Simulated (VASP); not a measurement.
Input:

```xyz
3
Lattice="3.6372 0.0000 0.0000 -1.8186 3.1499 0.0000 0.0000 0.0000 6.1659" Properties=species:S:1:pos:R:3 pbc="T T T"
Sn     0.0000     0.0000     0.0000
S      0.0000     2.0999     1.4468
S      1.8186     1.0500     4.7191
```

Computed with PBE GGA, VASP's PBE PAW potentials (set 64) (plane waves; VASP). Run with 300 eV cut-off, 7×7×4 Γ-centred mesh, Gaussian smearing of 0.010 eV, potentials Sn_d S.

At this cut-off the stress carries a Pulay error, which pulls relaxed volumes low.

Give the stress tensor in GPa (positive for a compressed cell).

```
4.31  0.00  0.00
0.00  4.31  0.00
0.00  0.00  4.18
```
The pressure is its mean diagonal, 4.27 GPa.

The structure comes from a computed database's SnS2 entry; how it stands against other phases isn't given here. The cell was not relaxed at this level.
